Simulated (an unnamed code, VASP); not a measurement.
# CoSi2 (CoSi2 strained to the junction's net): VASP beside the unnamed code

One calculation is typed for both programs; each brings its own data sets. How far apart do they land? The cell is generated by rule, not measured, and may not be a known phase. Of the first pair: The structure shown is the start of the unnamed-code relaxation below; VASP solves that cell, so the two are compared at the walk's first step.

Method: plane waves, with VASP 6.6.1 beside it; PBE, in the unnamed code.

### Step 1. The structure

It takes space group R-3m (No. 166, trigonal). Conventional cell: a = 3.850 Å, b = 3.850 Å, c = 9.181 Å, α = 90.00°, β = 90.00°, γ = 120.00°. Nearest to Si lie 4 Co at 2.30 to 2.35 Å. Nearest to Co lie 8 Si at 2.30 to 2.35 Å. Farther neighbours are not listed.

### Step 2. The unnamed code: relaxation, PBE

The unnamed code runs on its default PAW (the set named soft_2) files.

The two programs are compared at the cell with which this relaxation starts, whose forces are those of its first step.

input.yaml reads:

```yaml
crystal:
  lattice:
    - [3.85, 0.0, 0.0]
    - [-1.925, 3.3341978046, 0.0]
    - [0.0, 0.0, 9.1810721018]
  atoms:
    - { symbol: Si, position: [0.0, 0.0, 0.0] }
    - { symbol: Co, position: [0.6666666667, 0.3333333333, 0.0833333333] }
    - { symbol: Si, position: [0.3333333333, 0.6666666667, 0.1666666667] }
    - { symbol: Si, position: [0.6666666667, 0.3333333333, 0.3333333333] }
    - { symbol: Co, position: [0.3333333333, 0.6666666667, 0.4166666667] }
    - { symbol: Si, position: [0.0, 0.0, 0.5] }
    - { symbol: Si, position: [0.3333333333, 0.6666666667, 0.6666666667] }
    - { symbol: Co, position: [0.0, 0.0, 0.75] }
    - { symbol: Si, position: [0.6666666667, 0.3333333333, 0.8333333333] }
kpoints:
  mp_grid: { grid: [12, 12, 3] }
scf:
  occupations: { method: fermi_dirac, width: 0.1 }
  max_iter: 150
hamiltonian:
  xc: pbe
relax:
  f_tol: 0.01
  max_steps: 40
  cell: { fix: [a, b, angles] }
```

Command:

```
$ dft run input.yaml --threads 8 --pin off --max-ram 24576MiB --backend cpu --events-out ev --progress --plain --runs-dir out
```

Numbers of over 12 decimals in the logs are rounded to 6 here.

Log:

```text
Engine: dft, aarch64-unknown-linux-gnu
Pseudopotentials: kind: paw
Pseudopotential: Si, paw, valence charge 4, recommended cutoff 420 eV (normal), Si.paw
Pseudopotential: Co, paw, valence charge 17, recommended cutoff 420 eV (normal), Co.paw
Functional definition: PBE
  parameter kappa = 0.804
  parameter beta = 0.066725
  exchange = pbe_x(kappa = kappa, mu = beta*pi^2/3)
  correlation = pbe_c(beta = beta)
Crystal: 9 atoms, lattice volume = 117.854 Å³
Basis set: ecut = 420 eV, 2287 PW (Γ), exchange–correlation on 54×54×128 points (8 copies of the dense FFT grid, shifted against one another)
Bands: 47, of which v1, the nominal top of the filled ones, is band 38 counted from 1 (37 counted from 0)
Symmetry: 36 space group operations
Space group: R-3m (ITA 166), of the structure as read, at distance tolerance 4.9e-5 Å
k-points: 50 of 432
Non-local potential: Si, projectors of the file, l = 0: 2, l = 1: 2, l = 2: 2
Non-local potential: Co, projectors of the file, l = 0: 3, l = 1: 2, l = 2: 3, l = 3: 1
PAW form: soft (Blöchl's): semilocal exchange-correlation on the pseudo side does not see the compensation charge
PAW one-centre angular grid: Si, 110 points (default); XC on 64 Gauss nodes
PAW one-centre angular grid: Co, 590 points (default); XC on 64 Gauss nodes
Initial density: superposition of atomic densities (neutral atoms: chi_scale 0, normalization atom), corrected by the library's trained network
Initial wavefunctions: pseudopotential atomic-orbital guess
Functional: x = pbe(κ = 0.804, μ = 0.219515), c = pbe(β = 0.066725)
SCF iter   1: F=—  HF=-19197.523309 eV  |F-HF|=—  |Δ(HF+E_count)|=         —  Δρ=4.17e-3  dr2=2.19e-2  ethr=1.77e-3  ⟨swp⟩=7.4  Hψ=9904  notcnv=0  defer=7
preconditioner: auto → Kerker (q_TF=auto, 2.530 Å⁻¹)  [metal: Δε(μ)=0.011 eV  Ē_g=7.028 eV  σ=0.100 eV  W_gap=0.03  n_scr=36 (ndim 8)  ℏωp=24.4 eV  f_vac=0.003  D(μ)=2.95/eV (n_scr^D=24)]
SCF iter   2: F=—  HF=-19197.523718 eV  |F-HF|=—  |Δ(HF+E_count)|=   4.09e-4  Δρ=3.38e-3  dr2=1.54e-2  ethr=2.93e-5  ⟨swp⟩=1.9  Hψ=3547  notcnv=0  defer=9
SCF iter   3: F=—  HF=-19197.525342 eV  |F-HF|=—  |Δ(HF+E_count)|=   1.62e-3  Δρ=5.26e-3  dr2=2.11e-2  ethr=2.06e-5  ⟨swp⟩=2.0  Hψ=3289  notcnv=0  defer=12
SCF iter   4: F=—  HF=-19197.523834 eV  |F-HF|=—  |Δ(HF+E_count)|=   1.51e-3  Δρ=2.66e-3  dr2=5.51e-3  ethr=2.06e-5  ⟨swp⟩=1.0  Hψ=2299  notcnv=0  defer=11
SCF iter   5: F=—  HF=-19197.523465 eV  |F-HF|=—  |Δ(HF+E_count)|=   3.70e-4  Δρ=8.01e-4  dr2=5.39e-4  ethr=7.35e-6  ⟨swp⟩=1.0  Hψ=2299  notcnv=0  defer=10
SCF iter   6: F=—  HF=-19197.523445 eV  |F-HF|=—  |Δ(HF+E_count)|=   1.93e-5  Δρ=5.31e-5  dr2=4.34e-6  ethr=7.18e-7  ⟨swp⟩=2.0  Hψ=2840  notcnv=0  defer=10
SCF iter   7: F=—  HF=-19197.523404 eV  |F-HF|=—  |Δ(HF+E_count)|=   4.17e-5  Δρ=3.67e-5  dr2=1.26e-6  ethr=5.79e-9  ⟨swp⟩=2.0  Hψ=3603  notcnv=0  defer=10
SCF iter   8: F=—  HF=-19197.523404 eV  |F-HF|=—  |Δ(HF+E_count)|=   3.23e-8  Δρ=1.12e-5  dr2=1.02e-7  ethr=1.68e-9  ⟨swp⟩=2.2  Hψ=3303  notcnv=0  defer=10
SCF iter   9: F=-19197.523404 eV  HF=-19197.523404 eV  |F-HF|=2.95e-8  |Δ(HF+E_count)|=   4.98e-9  Δρ=6.49e-6  dr2=3.42e-8  ethr=1.33e-10  ⟨swp⟩=3.9  Hψ=6795  notcnv=0
SCF 1 converged in 9 iterations: F = -19197.523404 eV  dr2 = 3.42e-8
  greatest PAW one-centre occupation: 1.000 electrons in one spin orbital (limit 2), on the Co atom at site 7 (counted from 0), in its partial waves of l = 0
relax step   1: F+E_penalty+E_count = -19197.52340362 eV  Δ(F+E_penalty+E_count) = +0.000e0 eV  max|allowed force component| = 2.697e-1 eV/Å  Δτ_max = 0.0000 Å  P = -3.278 GPa  Ω = 117.854 Å³  fix = [a, b, alpha, beta, gamma]  reactions: a -5.923, b -5.923 GPa  (9 SCF iters, dr2 threshold 1.00e-7 eV, accepted)
[...]
relax step   4: F+E_penalty+E_count = -19197.54232639 eV  Δ(F+E_penalty+E_count) = +9.740e-6 eV  max|allowed force component| = 6.822e-5 eV/Å  Δτ_max = 0.0004 Å  P = -3.448 GPa  Ω = 117.895 Å³  energy of the carried Pulay correction = -1.722e-5 eV  fix = [a, b, alpha, beta, gamma]  reactions: a -5.139, b -5.139 GPa  (6 SCF iters, dr2 threshold 7.69e-8 eV, accepted)
[...]
relax step   5: F+E_penalty+E_count = -19197.54234238 eV  Δ(F+E_penalty+E_count) = -1.599e-5 eV  max|allowed force component| = 2.090e-4 eV/Å  Δτ_max = 0.0002 Å  P = -3.411 GPa  Ω = 117.869 Å³  energy of the carried Pulay correction = -6.120e-6 eV  fix = [a, b, alpha, beta, gamma]  reactions: a -5.119, b -5.119 GPa  (6 SCF iters, dr2 threshold 1.08e-8 eV, accepted)
[...]
relax step   6: F+E_penalty+E_count = -19197.54234711 eV  Δ(F+E_penalty+E_count) = -4.734e-6 eV  max|allowed force component| = 2.076e-4 eV/Å  Δτ_max = 0.0000 Å  P = -3.412 GPa  Ω = 117.869 Å³  fix = [a, b, alpha, beta, gamma]  reactions: a -5.119, b -5.119 GPa  stress off target by 3.74e-3 GPa on what of the cell is left free  SCF on the basis re-selected at this cell (its energy is not comparable with the rows above)  (9 SCF iters)
basis re-selected at this cell: Δ(F+E_penalty+E_count) = -4.734e-6 eV, ΔP = -0.000 GPa vs the last step (what re-selecting the basis moved, of the pressure what is left beyond the Pulay correction that the steps carried, after the strain that the cell walked since its last selection, with what the two solves' SCF thresholds leave and, on support functions, any second-order correction that the steps lacked; it is no m [...]
SCF converged after 9 iterations
Free energy (F): -19197.542347 eV
Harris-Foulkes:  -19197.542347 eV  (|F-HF|=3.64e-12)
Internal energy: -19197.442002 eV  (E = F + TS)
E sigma→0 (E₀):  -19197.492175 eV
Entropy (-TS):   -0.100345 eV (-11.149 meV/atom)
Fermi energy:    12.514050 eV
--- Per-component energies (eV) ---
  E_band       = -874.969079
  E_kinetic    = 1636.941201
  E_local      = -12365.203141  (includes V_loc(G=0)·N_el)
  E_nonlocal   = 1503.120801
  E_hartree    = 5374.889200
  E_xc         = -820.187949
  E_vxc        = -912.945920  (∫ρ·V_xc dr)
  E_paw        = -7623.560076  (= ΣΔE_a)
  E_vpaw       = -1486.660769  (= ΣTr[D̂ρ^β])
  E_aug_tail   = 0.000311  (compensation charges beyond the density's cutoff)
  E_ewald      = -6903.442349
  E_smearing   = -0.100345  (= −TS)
  E_closure    = 0.000000  (closes the sum)
  Σ components = -19197.542347   (vs F -19197.542347, Δ=0.00e0)
--- Forces (eV/Å), atoms counted from 1 ---
  atom   1  Si    -0.00000000    -0.00000000    -0.00020755
  atom   2  Co     0.00000000     0.00000000     0.00000000
  atom   3  Si     0.00000000     0.00000000     0.00020755
  atom   4  Si    -0.00000000    -0.00000000    -0.00020755
  atom   5  Co    -0.00000000     0.00000000     0.00000000
  atom   6  Si     0.00000000     0.00000000     0.00020755
  atom   7  Si    -0.00000000    -0.00000000    -0.00020755
  atom   8  Co     0.00000000     0.00000000     0.00000000
  atom   9  Si     0.00000000     0.00000000     0.00020755
  max |Σ_I F_I| component: 4.93e-17 eV/Å
--- Stress (GPa, compression-positive) ---
       -5.119129       0.000000      -0.000000
        0.000000      -5.119129      -0.000000
       -0.000000      -0.000000       0.003737
  P = ⅓ Tr σ = -3.4115 GPa (-34.115 kbar)
--- Relaxed structure (5 steps of the walk, 5 accepted, 1 SCFs on fresh bases) ---
  F+E_penalty+E_count = -19197.54234711 eV   max|allowed force component| = 2.076e-4 eV/Å   (the final SCF, on the basis selected at the relaxed cell)
  cell:  # Å, volume = 117.8686 Å³
    - [3.850000, 0, 0]
    - [-1.925000, 3.334198, 0]
    - [0, 0, 9.182185]
  atoms:
    - { symbol: Si, position: [0, 0, 0.00255614] }
    - { symbol: Co, position: [0.666667, 0.333333, 0.083333] }
    - { symbol: Si, position: [0.333333, 0.666667, 0.164111] }
    - { symbol: Si, position: [0.666667, 0.333333, 0.335889] }
    - { symbol: Co, position: [0.333333, 0.666667, 0.416667] }
    - { symbol: Si, position: [0, 0, 0.497444] }
    - { symbol: Si, position: [0.333333, 0.666667, 0.669223] }
    - { symbol: Co, position: [0, 0, 0.750000] }
    - { symbol: Si, position: [0.666667, 0.333333, 0.830777] }
```

Elapsed: 11 s, on 8 threads of Arm Neoverse V2, shared host; peak memory 0.71 GiB.

### Step 3. VASP: single point, PBE, start cell, pair 1

The same cell, functional, mesh and smearing now go to VASP, with its own data sets.

Lines of VASP's logs that name or quote its potential files are left out.

INCAR reads:

```
SYSTEM = CoSi2
PREC = Accurate
ENCUT = 520
EDIFF = 1E-06
NELM = 120
ISMEAR = -1
SIGMA = 0.1
LREAL = .FALSE.
ALGO = Normal
GGA = PE
NBANDS = 34
LASPH = .TRUE.
LORBIT = 11
LWAVE = .FALSE.
LCHARG = .FALSE.
ISIF = 2
GGA_COMPAT = .FALSE.
KPAR = 2
```

POSCAR reads:

```
CoSi2
1.0
    3.8500000000      0.0000000000      0.0000000000
   -1.9250000000      3.3341980000      0.0000000000
    0.0000000000      0.0000000000      9.1810720000
Si Co
6 3
Direct
    0.0000000000      0.0000000000      0.0000000000
    0.3333333833      0.6666667666      0.1666667030
    0.6666666167      0.3333332334      0.3333332970
    0.0000000000      0.0000000000      0.5000000000
    0.3333333833      0.6666667666      0.6666667030
    0.6666666167      0.3333332334      0.8333332970
    0.6666666167      0.3333332334      0.0833332970
    0.3333333833      0.6666667666      0.4166667030
    0.0000000000      0.0000000000      0.7500000000
```

KPOINTS reads:

```
Automatic mesh
0
Gamma
12 12 3
0 0 0
```

The projector-augmented-wave data sets are Si and Co (PBE family, release 64).

Command:

```
$ mpirun -np 2 vasp_std
```

Log:

```text
[banner, memory and clock lines left out]
running    2 mpi-ranks, on    1 nodes
 distrk:  each k-point on    1 cores,    2 groups
 distr:  one band on    1 cores,    1 groups

 POSCAR found type information on POSCAR SiCo
 POSCAR found :  2 types and       9 ions
 LDA part: xc-table for (Slater+PW92), standard interpolation
 POSCAR, INCAR and KPOINTS ok, starting setup
 FFT: planning ... GRIDC
 FFT: planning ... GRID_SOFT
 FFT: planning ... GRID
 WAVECAR not read
 entering main loop
       N       E                     dE             d eps       ncg     rms          rms(c)
DAV:   1     0.320663430999E+03    0.32066E+03   -0.20851E+04  3400   0.150E+03
DAV:   2    -0.343763164399E+02   -0.35504E+03   -0.34033E+03  3400   0.340E+02
DAV:   3    -0.610454511978E+02   -0.26669E+02   -0.25439E+02  4162   0.107E+02
DAV:   4    -0.621095920747E+02   -0.10641E+01   -0.10545E+01  4200   0.204E+01
DAV:   5    -0.621526825171E+02   -0.43090E-01   -0.43050E-01  4820   0.387E+00    0.245E+01
DAV:   6    -0.738348128792E+02   -0.11682E+02   -0.13119E+02  4792   0.147E+02    0.324E+01
DAV:   7    -0.575993244585E+02    0.16235E+02   -0.60184E+01  4510   0.122E+02    0.740E+00
DAV:   8    -0.581996980779E+02   -0.60037E+00   -0.75741E+00  4240   0.142E+01    0.549E+00
DAV:   9    -0.578826000702E+02    0.31710E+00   -0.99399E-01  4762   0.131E+01    0.151E+00
DAV:  10    -0.578839159385E+02   -0.13159E-02   -0.54806E-02  3792   0.146E+00    0.979E-01
DAV:  11    -0.578803780292E+02    0.35379E-02   -0.21653E-02  4772   0.181E+00    0.414E-01
DAV:  12    -0.578798340468E+02    0.54398E-03   -0.12373E-03  5212   0.430E-01    0.192E-01
DAV:  13    -0.578798651948E+02   -0.31148E-04   -0.12422E-03  5216   0.348E-01    0.102E-01
DAV:  14    -0.578797776278E+02    0.87567E-04   -0.32471E-04  5268   0.232E-01    0.206E-02
DAV:  15    -0.578797801434E+02   -0.25156E-05   -0.19732E-05  3796   0.214E-02    0.813E-03
DAV:  16    -0.578797808216E+02   -0.67826E-06   -0.44295E-07  2204   0.616E-03
   1 F= -.57879781E+02 E0= -.57829571E+02  d E =-.100419E+00
```

(Continued in part 2 of 2.)

[Lines on the potential files, build, host, timing and source positions are cut from VASP's logs without a mark.]

[Logs are printed without paths, hosts, clocks, repeated set-up lines and the standing remarks that a program may print on its own settings, such as how far it seeks lower states.]

[Hosts, paths, dates, database ids (printed as entryN), source tags and the programs' standing remarks are cut or masked in the printed files.]

[VASP runs that did not converge can be left out without a line of their own.]
